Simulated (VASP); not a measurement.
Write the native input for VASP 6.6.1 that does the following.

```yaml
Task: single point
Functional: r2SCAN
Potentials_or_basis: VASP PAW PBE potentials, release 64 (As, Sb, Ga_d)
Cutoff: 520 eV
k_mesh: 12 × 12 × 4
Occupations: fermi-dirac, width 0.02 eV
Spin: no spin polarisation
Dipole_correction: no
Further_INCAR_settings: ALGO = Normal; EDIFF = 1e-06; NBANDS = 26
```

The system is Ga2SbAs.

```
As Sb Ga
1.0
     4.16545    0.00000    0.00000
    -2.08272    3.60738    0.00000
     0.00000    0.00000    7.22495
As Sb Ga
1 1 2
Direct
  0.66667 0.33333 0.99630
  0.33333 0.66667 0.49731
  0.66667 0.33333 0.64307
  0.33333 0.66667 0.11333
```

The cell was built by a generator and needn't be a form met in nature.

The cell isn't the ideal one: uniaxial_z strain +5.2%.

These files were run (other wordings do the same):

POSCAR

```
Ga2SbAs
1.0
    4.1654453782      0.0000000000      0.0000000000
   -2.0827226891      3.6073815156      0.0000000000
    0.0000000000      0.0000000000      7.2249488681
As Sb Ga
1 1 2
Direct
    0.6666666667      0.3333333333     -0.0037034157
    0.3333333333      0.6666666667      0.4973080820
    0.6666666667      0.3333333333      0.6430698386
    0.3333333333      0.6666666667      0.1133254951
```

INCAR.step1

```
SYSTEM = Ga2SbAs
PREC = Accurate ; ENCUT = 520
ISMEAR = -1 ; SIGMA = 0.02
LREAL = .FALSE. ; LASPH = .TRUE.
NELM = 100 ; NBANDS = 26
GGA = PE ; ALGO = Normal
EDIFF = 1E-4 ; LWAVE = .TRUE.
LCHARG = .FALSE.
```

INCAR.step2

```
SYSTEM = Ga2SbAs
PREC = Accurate ; ENCUT = 520
EDIFF = 1E-6 ; ISMEAR = -1
SIGMA = 0.02 ; LREAL = .FALSE.
LASPH = .TRUE. ; NELM = 100
ALGO = Normal ; ISIF = 2
LWAVE = .FALSE. ; LCHARG = .FALSE.
METAGGA = R2SCAN ; LMIXTAU = .TRUE.
NBANDS = 26 ; ISTART = 1
```

KPOINTS

```
Automatic mesh
0
G
  12 12 4
  0 0 0
```

Potentials or basis: VASP PAW PBE potentials, release 64 (As, Sb, Ga_d).

The run is started by

```console
$ cat potpaw_PBE.64/As/POTCAR potpaw_PBE.64/Sb/POTCAR potpaw_PBE.64/Ga_d/POTCAR > POTCAR
$ cp INCAR.step1 INCAR
$ mpirun -np 1 vasp_std > vasp.out
$ cp INCAR.step2 INCAR
$ mpirun -np 1 vasp_std > vasp.out
```

Results of the run:

- Pressure: -2.7 GPa
- Largest force: 0.012 eV/Å
- Band gap on the k mesh: none (metal or under the smearing width)

Caveat: the PAW data sets were made with another functional, which shifts forces and pressure a little.

It took 5 min on 1 thread of Intel(R) Xeon(R) Platinum 8488C (Sapphire Rapids), on a shared host, peak memory 0.38 GiB.
